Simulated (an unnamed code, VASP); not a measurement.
## K2Ge: VASP beside the unnamed code

```
CELL_PARAMETERS angstrom
3.93862 0.00000 0.00000
0.00000 3.93862 0.00000
0.00000 0.00000 3.77748
ATOMIC_POSITIONS crystal
K 0.50000 0.50000 0.50000
K 0.00000 0.00000 0.50000
Ge 0.00000 0.00000 0.00000
```

Alike in both runs: task relaxation of cell and atoms; functional PBE; k mesh 4 × 4 × 4; occupations gaussian, width 0.1 eV; no spin polarisation.

|  | VASP | unnamed code |
| --- | --- | --- |
| version | VASP 6.6.1 | unnamed code |
| potentials or method | VASP PAW PBE potentials, release 64 (K_sv, Ge_d) | scalar-relativistic, plane waves, PAW |
| plane-wave cutoff (eV) | 600 | 420 |
| valence electrons in the cell | 32 | 32 |

VASP gave:

* gap on the k mesh at the Fermi level, each at its own relaxed structure (eV): none
* relaxed volume (Å³/atom): 54.02
* relaxed cell length with the largest relative difference (Å): 5.923
* energy change over the relaxation (meV/atom): -3325

**Question.** What did the unnamed code give for the same quantities?

**Answer.** gap on the k mesh at the Fermi level, each at its own relaxed structure (eV): none; relaxed volume (Å³/atom): 58.54; relaxed cell length with the largest relative difference (Å): 6.095; energy change over the relaxation (meV/atom): -3304.

A gap of «none» marks a metal or a gap that the smearing closes. One of these differences is far larger than is usual between the two programs; its cause wasn't traced.

Caveats: the k mesh is coarse (spacing up to 0.42 Å⁻¹), so the values aren't converged; the volume moved by over 15 % (VASP).

Run times:

- unnamed code: 48 s of wall time on 1 thread of an Arm Neoverse V1, started by `dft run input.yaml --threads 1 --pin off --max-ram 2560MiB --backend cpu --events-out ev --progress --plain --runs-dir out`.

Each time is that of a single run on a shared host, so it is rough. The unnamed code's time covers its whole relaxation, of 19 steps. The unnamed code was a development build. These times show the scale of the cost.
